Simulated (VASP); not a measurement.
Given:

```xyz
8
Lattice="4.3367 0.0000 0.0000 0.0000 4.3367 0.0000 0.0000 0.0000 4.3367" Properties=species:S:1:pos:R:3 pbc="T T T"
Co     3.7007     2.8157     1.5379
Co     2.8056     1.5559     3.7357
Co     1.5489     3.7076     2.7841
Co     0.6351     0.6576     0.6202
Si     0.6555     1.4520     2.8276
Si     1.5003     2.8181     0.6560
Si     2.8586     0.6928     1.5174
Si     3.6418     3.6469     3.6677
```

Calculation: PBE GGA, VASP's PBE PAW potentials (set 64) (plane waves; VASP 6.6.1). Numerical set-up: EDIFF = 1E-03, 300 eV cut-off, 10×10×10 Γ-centred mesh shifted by (0.5, 0.5, 0.5), Fermi-Dirac smearing of 0.10 eV, potentials Co Si.

At this cut-off the stress carries a Pulay error, which pulls relaxed volumes low.

Question: The ions are relaxed. Give the cell that the relaxation ends in.

Answer: 
```xyz
8
Lattice="4.3367 0.0000 0.0000 0.0000 4.3367 0.0000 0.0000 0.0000 4.3367" Properties=species:S:1:pos:R:3 pbc="T T T"
Co     3.6999     2.8062     1.5321
Co     2.8055     1.5303     3.7000
Co     1.5310     3.6986     2.8047
Co     0.6371     0.6374     0.6365
Si     0.6772     1.4903     2.8440
Si     1.4912     2.8462     0.6753
Si     2.8455     0.6782     1.4925
Si     3.6593     3.6594     3.6615
```
Space group P2_13 (198), at a tolerance of 0.03 Å.

Question: How much energy does the relaxation gain?

Answer: The energy (σ→0) changes by -8.6 meV/atom, in 10 ionic steps.

| step | E(σ→0) (eV) | max force (eV/Å) | pressure (GPa) | volume (Å³) |
|---|---|---|---|---|
| 1 | -54.3934 | 0.890 | 18.21 | 81.56 |
| 2 | -54.4505 | 0.292 | 17.16 | 81.56 |
| 3 | -54.4521 | 0.244 | 16.13 | 81.56 |
| 4 | -54.4596 | 0.106 | 15.28 | 81.56 |
| 5 | -54.4602 | 0.108 | 15.07 | 81.56 |
| 6 | -54.4604 | 0.104 | 16.13 | 81.56 |
| 7 | -54.4618 | 0.039 | 17.12 | 81.56 |
| 8 | -54.4625 | 0.071 | 15.74 | 81.56 |
| 9 | -54.4618 | 0.035 | 16.47 | 81.56 |
| 10 | -54.4620 | 0.021 | 15.92 | 81.56 |

The structure comes from a computed database's CoSi entry; how it stands against other phases isn't given here. In the starting cell atoms are displaced from their ideal sites. This run relaxes the ions in a fixed cell. The run is one of a series of settings (EDIFF = 1E-03, EDIFFG = -0.03, IBRION = 2, NSW = 50 against the base run), some of them coarse on purpose. The run is not spin-polarised, so no magnetic state was tried.
